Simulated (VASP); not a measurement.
These are PBEsol GGA, VASP's PBE PAW potentials (set 64) (plane waves; VASP) values and carry that method's errors.

A VASP calculation is set up with these files.

### KPOINTS
```
Automatic mesh
0
Gamma
13 13 13
0 0 0
```

### POSCAR
```
RuAl
1
    2.8331754364    -0.0000000000    -0.0000000000
   -0.0000000000     2.8331754364     0.0000000000
   -0.0000000000     0.0000000000     2.8331754364
Al Ru
1 1
Direct
  0.5000000000   0.5000000000   0.5000000000
  0.0000000000   0.0000000000   0.0000000000
```

### INCAR
```
SYSTEM = RuAl
PREC = Accurate; ENCUT = 500; LREAL = .FALSE.
LASPH = .TRUE.
EDIFF = 1E-6; NELM = 100; ALGO = Normal
LMAXMIX = 4
ISMEAR = 1; SIGMA = 0.1
GGA = PS
IBRION = 2; NSW = 40; ISIF = 3
EDIFFG = -0.02; PSTRESS = 450
LWAVE = .FALSE.; LCHARG = .FALSE.
```

POTCAR, in this order: Al Ru_pv (PBE.64 set). Program: vasp_std.

Problem. Predict the energy per atom (σ→0, without the PV term), band gap (on the k-mesh).

Solution. 
- energy per atom (σ→0): -7.538 eV/atom
- band gap (on the k-mesh): none (metal, semimetal or under 0.01 eV)

File OSZICAR:
```
...
DAV:   5    -0.158779296345E+02   -0.52012E-03   -0.52011E-03  2516   0.660E-01    0.188E+01
DAV:   6    -0.151426742905E+02    0.73526E+00   -0.35177E+00  2132   0.225E+01    0.352E+00
DAV:   7    -0.150942890788E+02    0.48385E-01   -0.15465E-01  2176   0.495E+00    0.311E+00
DAV:   8    -0.150763586015E+02    0.17930E-01   -0.12124E-02  2176   0.874E-01    0.307E-01
DAV:   9    -0.150762843357E+02    0.74266E-04   -0.57580E-04  2408   0.267E-01    0.151E-01
DAV:  10    -0.150762641332E+02    0.20203E-04   -0.71462E-05  2248   0.933E-02    0.680E-03
DAV:  11    -0.150762637042E+02    0.42896E-06   -0.25392E-06  2332   0.150E-02
   1 F= -.86888899E+01 E0= -.86892459E+01  d E =-.868889E+01
```

The compound is RuAl in the CsCl type structure. It was relaxed first under an external pressure of 45 GPa, and this run ends at 44.92 GPa. With PSTRESS set, F and E0 in the last line of OSZICAR include the PV term, so they are enthalpies per cell; the DAV lines give the energy without it. The electron count is odd and the run is not spin-polarised, which forces a metal.
